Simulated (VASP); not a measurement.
VASP runs on CsPbBr3 (space group Pnma) share one base input (PBE GGA, plane waves, VASP's PBE PAW potentials (set 64)) and change the settings named in each case.

**KPOINTS**
```
K-points
0
G
2 1 2
```

**INCAR**
```
ALGO = Normal
EDIFF = 1E-6
ENCUT = 300
GGA = PE
ISIF = 2
ISMEAR = -1
LASPH = .True.
LCHARG = .False.
LMAXMIX = 4
LREAL = Auto
LWAVE = .False.
NELM = 100
PREC = Accurate
SIGMA = 0.05
SYSTEM = CsPbBr3
```

File POSCAR:
```
CsPbBr3
8.2890
  1.0000000000   0.0000000000   0.0000000000
  0.0000000000   1.4051479069   0.0000000000
  0.0000000000   0.0000000000   0.9582710822
Cs Pb Br
4 4 12
Direct
  0.4398400000   0.2500000000   0.5194500000
  0.5601600000   0.7500000000   0.4805500000
  0.0601600000   0.7500000000   0.0194500000
  0.9398400000   0.2500000000   0.9805500000
  0.0000000000   0.5000000000   0.5000000000
  0.5000000000   0.5000000000   0.0000000000
  0.5000000000   0.0000000000   0.0000000000
  0.0000000000   0.0000000000   0.5000000000
  0.9937400000   0.7500000000   0.5596700000
  0.0062600000   0.2500000000   0.4403300000
  0.5062600000   0.2500000000   0.0596700000
  0.4937400000   0.7500000000   0.9403300000
  0.2010200000   0.0317000000   0.8027900000
  0.7989800000   0.9683000000   0.1972100000
  0.2989800000   0.9683000000   0.3027900000
  0.7010200000   0.0317000000   0.6972100000
  0.7010200000   0.4683000000   0.6972100000
  0.2989800000   0.5317000000   0.3027900000
  0.7989800000   0.5317000000   0.1972100000
  0.2010200000   0.4683000000   0.8027900000
```

POTCAR, in this order: Cs_sv Pb_d Br (PBE.64 set). Program: vasp_std.

| change | E(σ→0) (eV/atom) | pressure (GPa) | largest force (eV/Å) | −TS (eV) |
|---|---|---|---|---|
| base run | -3.1322 | 2.47 | 0.291 | 0.0000 |
| EDIFF = 1E-09, ENCUT = 420, KPOINTS 3×2×3 Γ-centred mesh | -3.1713 | [?] | [?] | 0.0000 |
| ENCUT = 240, ISMEAR = 0, SIGMA = 0.136, KPOINTS 2×2×2 Γ-centred mesh | -3.1665 | 1.89 | 0.116 | 0.0000 |
| ENCUT = 180, GGA removed, ISMEAR = 1, SIGMA = 0.136, KPOINTS 3×3×3 Γ-centred mesh, POTCAR Cs_sv Pb_d Br (LDA.64 set) | -3.4685 | -14.35 | 0.039 | 0.0003 |
| EDIFF = 1E-03, SIGMA = 0.5, KPOINTS 4×4×4 Γ-centred mesh | -3.1504 | 2.13 | 0.098 | -1.5443 |

Question: What belongs in the gaps?

Answer: 
- EDIFF = 1E-09, ENCUT = 420, KPOINTS 3×2×3 Γ-centred mesh, pressure (GPa): 2.16
- EDIFF = 1E-09, ENCUT = 420, KPOINTS 3×2×3 Γ-centred mesh, largest force (eV/Å): 0.094

Energies of different potentials or functionals have different zeros.  Unless said otherwise, spin-orbit coupling is left out, though it shifts the bands of the heavy elements here. At 300 eV and below the pressure can carry a Pulay error. At 180 eV this error is large, so the strongly negative pressure of the LDA row is no measure of LDA against PBE. The base run's 2×1×2 mesh is too coarse for converged forces.

Left out are runs that ran out of time, are held back, or changed the cell or the kind of run, fixed moments of cells without a moment, rows past the twelfth, gaps on odd meshes, pressures of charged cells and columns that move by less than the noise.

The structure comes from a computed database's CsPbBr3 entry; how it stands against other phases isn't given here. The cell was not relaxed at this level, forces remain on its atoms, its lattice was scaled by up to 2.5 %.
